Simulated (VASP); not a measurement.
Calculation: PBE GGA, VASP's PBE PAW potentials (set 64) (plane waves; VASP).

The input files of a VASP run:

**POSCAR**
```
Rh(210) slab
1.0
  4.6904837605   0.0000000000   0.0000000000
  3.1269888377   3.4960802843   0.0000000000
  0.0000000000   0.0000000000  25.3938216909
Rh
12
Cart
  2.7394244517   1.2251079483   8.1331911675
  5.0881066610   2.2754706407   8.9079004860
  7.4470968943   3.3304432219   9.6488212424
  1.9389860699   0.8671409954  10.5803335957
  4.2733524355   1.9111014474  11.4322787663
  6.6403009591   2.9696330845  12.2620151937
  1.1771716391   0.5264471998  13.1318064972
  3.5441201627   1.5849788369  13.9615429246
  5.8784865283   2.6289392889  14.8134880952
  0.3703757039   0.1656370624  15.7450004485
  2.7293659372   1.2206096436  16.4859212049
  5.0780481465   2.2709723360  17.2606305234
```

**KPOINTS**
```
K-points
0
gamma
 8 8 1
```

### INCAR
```
SYSTEM = Rh(210) slab
PREC = Normal; ENCUT = 400; LREAL = .FALSE.
LASPH = .TRUE.
EDIFF = 1E-6; NELM = 100; NELMIN = 4
ALGO = Normal; LMAXMIX = 4
ISMEAR = 1; SIGMA = 0.1
GGA = PE
LWAVE = .FALSE.; LCHARG = .FALSE.; LORBIT = 11
LVHAR = .TRUE.
DIPOL = 0.5 0.5 0.5
LDIPOL = .TRUE.; IDIPOL = 3
```

POTCAR, in this order: Rh_pv (PBE.64 set). Program: vasp_std. Read from the step before: WAVECAR.

The run wrote:

File OUTCAR:
```
 ion  position               nearest neighbor table
   1  0.350  0.350  0.320-   3 2.59   3 2.59   4 2.60   2 2.68   2 2.68   2 2.69
   2  0.651  0.651  0.351-   3 2.66   3 2.66   4 2.68   4 2.68   5 2.68   1 2.68   1 2.68   1 2.69
                             3 2.69
   3  0.953  0.953  0.380-   1 2.59   1 2.59   2 2.66   2 2.66   2 2.69   4 2.70   5 2.74   5 2.74
                             4 2.76   4 2.76   6 2.76
   4  0.248  0.248  0.417-   1 2.60   2 2.68   2 2.68   7 2.68   6 2.69   6 2.69   5 2.70   3 2.70
                             5 2.71   5 2.71   3 2.76   3 2.76
   5  0.547  0.547  0.450-   8 2.65   2 2.68   6 2.68   6 2.68   4 2.70   7 2.71   7 2.71   4 2.71
                             4 2.71   6 2.72   3 2.74   3 2.74
   6  0.849  0.849  0.483-   9 2.68   5 2.68   5 2.68   4 2.69   4 2.69   7 2.71   7 2.71   8 2.71
                             8 2.71   7 2.72   5 2.72   3 2.76
   7  0.151  0.151  0.517-   4 2.68   8 2.68   8 2.68   9 2.69   9 2.69   6 2.71   6 2.71   5 2.71
                             5 2.71   6 2.72   8 2.72  10 2.76
   8  0.453  0.453  0.550-   5 2.65  11 2.68   7 2.68   7 2.68   9 2.70   6 2.71   6 2.71   9 2.71
                             9 2.71   7 2.72  10 2.74  10 2.74
   9  0.752  0.752  0.583-  12 2.60  11 2.68  11 2.68   6 2.68   7 2.69   7 2.69   8 2.70  10 2.70
                             8 2.71   8 2.71  10 2.76  10 2.76
  10  0.047  0.047  0.620-  12 2.59  12 2.59  11 2.66  11 2.66  11 2.69   9 2.70   8 2.74   8 2.74
                             9 2.76   9 2.76   7 2.76
  11  0.349  0.349  0.649-  10 2.66  10 2.66   9 2.68   9 2.68   8 2.68  12 2.68  12 2.68  12 2.69
                            10 2.69
  12  0.650  0.650  0.680-  10 2.59  10 2.59   9 2.60  11 2.68  11 2.68  11 2.69
  LATTYP: Found a base centered orthorhombic cell.
 ALAT       =     3.8297641870
 B/A-ratio  =     2.2360677723
 C/A-ratio  =     6.6306488993
 Subroutine PRICEL returns:
 Original cell was already a primitive cell.
 Subroutine GETGRP returns: Found  4 space group operations
The static configuration has the point symmetry C_2h.
The dynamic configuration has the point symmetry C_2h.
 Subroutine INISYM returns: Found  4 space group operations
 Subroutine IBZKPT returns following result:
 Found     21 irreducible k-points:

 Following reciprocal coordinates:
            Coordinates               Weight
  0.000000  0.000000  0.000000      1.000000
  0.125000  0.000000  0.000000      4.000000
  0.250000  0.000000  0.000000      4.000000
  0.375000  0.000000  0.000000      4.000000
  0.500000  0.000000  0.000000      2.000000
  0.125000  0.125000  0.000000      2.000000
  0.250000  0.125000  0.000000      4.000000
  0.375000  0.125000  0.000000      4.000000
  0.500000  0.125000  0.000000      4.000000
 -0.375000  0.125000  0.000000      4.000000
 -0.250000  0.125000  0.000000      4.000000
 -0.125000  0.125000  0.000000      2.000000
  0.250000  0.250000  0.000000      2.000000
  0.375000  0.250000  0.000000      4.000000
  0.500000  0.250000  0.000000      4.000000
 -0.375000  0.250000  0.000000      4.000000
 -0.250000  0.250000  0.000000      2.000000
  0.375000  0.375000  0.000000      2.000000
  0.500000  0.375000  0.000000      4.000000
 -0.375000  0.375000  0.000000      2.000000
  0.500000  0.500000  0.000000      1.000000
   k-points           NKPTS =     21   k-points in BZ     NKDIM =     21   number of bands    NBANDS=    108
   number of dos      NEDOS =    301   number of ions     NIONS =     12
   total plane-waves  NPLWV =  72576
   dimension x,y,z NGX =    24 NGY =   24 NGZ =  126
   dimension x,y,z NGXF=    48 NGYF=   48 NGZF=  252
   ions per type =              12
   PREC   = normal    normal or accurate (medium, high low for compatibility)
   ISTART =      1    job   : 0-new  1-cont  2-samecut
   ICHARG =      0    charge: 1-file 2-atom 10-const
   ISPIN  =      1    spin polarized calculation?
   LNONCOLLINEAR =      F non collinear calculations
   LSORBIT =      F    spin-orbit coupling
   INIWAV =      1    electr: 0-lowe 1-rand  2-diag
   ENCUT  =  400.0 eV  29.40 Ry    5.42 a.u.   7.65  7.65 41.41*2*pi/ulx,y,z
   NELM   =    100;   NELMIN=  4; NELMDL=  0     # of ELM steps
   EDIFF  = 0.1E-05   stopping-criterion for ELM
...
```

File OSZICAR:
```
       N       E                     dE             d eps       ncg     rms          rms(c)
DAV:   1    -0.819342019647E+02   -0.81934E+02   -0.23634E-04  4828   0.123E-01    0.100E-01
DAV:   2    -0.819362995598E+02   -0.20976E-02   -0.62032E-03  4900   0.565E-01    0.489E-01
DAV:   3    -0.819343289974E+02    0.19706E-02   -0.50969E-03  4976   0.458E-01    0.165E-01
DAV:   4    -0.819340923744E+02    0.23662E-03   -0.51467E-04  4784   0.174E-01    0.795E-03
DAV:   5    -0.819340977143E+02   -0.53400E-05   -0.27056E-05  4308   0.240E-02    0.982E-03
DAV:   6    -0.819340970016E+02    0.71277E-06   -0.22647E-06  3036   0.117E-02
   1 F= -.81934097E+02 E0= -.81936013E+02  d E =0.574711E-02
```

**OUTCAR**
```
------------------------ aborting loop because EDIFF is reached ----------------------------------------
  FORCE on cell =-STRESS in cart. coord.  units (eV):
  Direction    XX          YY          ZZ          XY          YZ          ZX
  --------------------------------------------------------------------------------------
  Total       -6.1267060     -5.3806273     -1.3754877     -0.4170704     -0.0813764     -0.1819620
  in kB      -23.5727650    -20.7021948     -5.2922479     -1.6046965     -0.3130990     -0.7001065
  external PRESSURE =     -16.5224026 kB  Pullay stress =       0.0000000 kB
  volume of cell :      416.42
      direct lattice vectors                 reciprocal lattice vectors
     4.690483761  0.000000000  0.000000000     0.213197625 -0.190689727  0.000000000
     3.126988838  3.496080284  0.000000000     0.000000000  0.286034621  0.000000000
     0.000000000  0.000000000 25.393821691     0.000000000  0.000000000  0.039379657
 POSITION                                       TOTAL-FORCE (eV/Angst)
 -----------------------------------------------------------------------------------
      2.73942      1.22511      8.13319         0.015788      0.007061     -0.000572
      5.08811      2.27547      8.90790         0.003361      0.001503     -0.010954
      7.44710      3.33044      9.64882        -0.000663     -0.000296     -0.001696
      1.93899      0.86714     10.58033         0.005056      0.002261      0.001516
      4.27335      1.91110     11.43228         0.003539      0.001583     -0.005519
      6.64030      2.96963     12.26202        -0.002765     -0.001237     -0.012471
      1.17717      0.52645     13.13181         0.002765      0.001237      0.012471
      3.54412      1.58498     13.96154        -0.003539     -0.001583      0.005519
      5.87849      2.62894     14.81349        -0.005056     -0.002261     -0.001516
      0.37038      0.16564     15.74500         0.000663      0.000296      0.001696
      2.72937      1.22061     16.48592        -0.003361     -0.001503      0.010954
      5.07805      2.27097     17.26063        -0.015788     -0.007061      0.000572
 -----------------------------------------------------------------------------------
    total drift:                                0.000000      0.000000      0.000000
  FREE ENERGIE OF THE ION-ELECTRON SYSTEM (eV)
  ---------------------------------------------------
  free  energy   TOTEN  =       -81.9340970016 eV

  energy  without entropy=      -81.9398441073  energy(sigma->0) =      -81.93601270

 total charge

# of ion       s       p       d       tot
------------------------------------------
    1        0.368   6.135   7.177  13.680
    2        0.396   6.228   7.073  13.697
    3        0.406   6.271   7.062  13.739
    4        0.408   6.295   7.057  13.759
    5        0.405   6.289   7.061  13.755
    6        0.405   6.288   7.064  13.756
    7        0.405   6.288   7.064  13.756
    8        0.405   6.289   7.061  13.755
    9        0.408   6.295   7.057  13.759
   10        0.406   6.271   7.062  13.739
   11        0.396   6.228   7.073  13.697
   12        0.368   6.135   7.177  13.680
--------------------------------------------------
tot          4.776  75.013  84.987 164.775
```
(Selected blocks of OUTCAR.)

The run did not end as a converged relaxation.

The cell is a thin slab with vacuum, built from Rh (fcc): (210) face.
